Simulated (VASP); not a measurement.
A run of VASP 6.6.1 is set up as follows.

File INCAR:

```
SYSTEM = ZrNbO4
PREC = Normal
ENCUT = 520
EDIFF = 1E-4
ISMEAR = 0
SIGMA = 0.15
LREAL = .False.
LASPH = .True.
NELM = 60
ALGO = Fast
ISIF = 3
LWAVE = .False.
LCHARG = .False.
GGA = PE
IBRION = 2
NSW = 24
EDIFFG = -0.08
```

The input KPOINTS:

```
Automatic mesh
0
Gamma
  4 4 4
  0 0 0
```

The input POSCAR:

```
ZrNbO4
1.0
    4.6539305200      0.0000000000      0.0000000000
   -2.3269652600      4.0304220600      0.0000000000
    0.0000000000      0.0000000000      3.6308625300
Zr Nb O
1 1 4
Direct
    0.0000000000      0.0000000000      0.0000000000
    0.3333333300      0.6666666700      0.0000000000
    0.6666666700      0.3333333300      0.0000000000
    0.9942577500      0.4971288800      0.5000000000
    0.5028711200      0.4971288800      0.5000000000
    0.5028711200      0.0057422500      0.5000000000
```

Potentials or basis: VASP PAW PBE potentials, release 64 (Zr_sv, Nb_sv, O).

The run is started by

```sh
$ cat potpaw_PBE.64/Zr_sv/POTCAR potpaw_PBE.64/Nb_sv/POTCAR potpaw_PBE.64/O/POTCAR > POTCAR
$ mpirun -np 1 vasp_std > vasp.out
```

Q: Predict the band gap on the k mesh.

A: None (metal or under the smearing width).

Q: Predict the relaxed cell.

A: a = 5.203 Å, b = 5.203 Å, c = 3.065 Å, α = 90.00°, β = 90.00°, γ = 120.00°.

Stress tensor (GPa, compression positive):
```
-0.06  0.00  0.00
 0.00 -0.06  0.00
 0.00  0.00 -0.20
```

Caveat: the k mesh is coarse (spacing up to 0.43 Å⁻¹), so the values aren't converged; an odd number of electrons without spin polarisation forces a metal; a magnetic or distorted state may lie lower.

Timing: the PBE cell relaxation behind this (6 atoms in its input) took 1.8 min on one MPI rank of Intel Xeon Platinum 8488C (Sapphire Rapids). The host was shared, so the time is rough.
